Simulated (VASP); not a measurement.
Level of theory: PBEsol GGA, VASP's PBE PAW potentials (set 64) (plane waves; VASP).

VASP input:

**POSCAR**
```
CdSiP2
1
   -2.8229204784     2.8229204784     5.2491189347
    2.8229204784    -2.8229204784     5.2491189347
    2.8229204784     2.8229204784    -5.2491189347
Cd Si P
2 2 4
Direct
  0.7500000000   0.2500000000   0.5000000000
  0.0000000000   0.0000000000   0.0000000000
  0.2500000000   0.7500000000   0.5000000000
  0.5000000000   0.5000000000   0.0000000000
  0.1684391213   0.1250000000   0.5434391213
  0.5815608787   0.6250000000   0.4565608787
  0.3750000000   0.8315608787   0.9565608787
  0.8750000000   0.4184391213   0.0434391213
```

**INCAR**
```
ALGO = Normal
CSHIFT = 0.1
EDIFF = 1E-7
ENCUT = 400
GGA = PS
ISMEAR = 0
LASPH = .TRUE.
LCHARG = .FALSE.
LMAXMIX = 4
LOPTICS = .TRUE.
LREAL = .FALSE.
LWAVE = .FALSE.
NBANDS = 93
NEDOS = 1001
NELM = 100
PREC = Accurate
SIGMA = 0.01
SYSTEM = CdSiP2
```

### KPOINTS
```
kpoints
0
gamma
  10 10 10
```

POTCAR, in this order: Cd Si P (PBE.64 set). Program: vasp_std.

The dielectric response may not be converged in the k-mesh; for small gaps it tends to come out too large.

Q: Predict the energy per atom (σ→0), band gap (on the k-mesh).

A: 
The energy per atom (σ→0) is -4.821 eV/atom and the band gap (on the k-mesh) is 1.25 eV.

OSZICAR:
```
...
DAV:   9    -0.385701291994E+02    0.91746E-03   -0.41785E-03 21696   0.282E-01    0.180E-01
DAV:  10    -0.385700681368E+02    0.61063E-04   -0.31187E-04 21720   0.901E-02    0.922E-02
DAV:  11    -0.385701253257E+02   -0.57189E-04   -0.13922E-04 22056   0.252E-02    0.396E-02
DAV:  12    -0.385701272512E+02   -0.19255E-05   -0.47059E-06 22392   0.790E-03    0.222E-02
DAV:  13    -0.385701283127E+02   -0.10615E-05   -0.24799E-06 21008   0.507E-03    0.436E-03
DAV:  14    -0.385701283824E+02   -0.69701E-07   -0.18876E-07 22848   0.150E-03
   1 F= -.38570128E+02 E0= -.38570128E+02  d E =-.589918E-25
 imaginary and real dielectric function
```

The structure was generated: CdSiP2 was put into the chalcopyrite type (I-42d), the structure in which it is known. It was relaxed first, which changed the volume by +5 %.
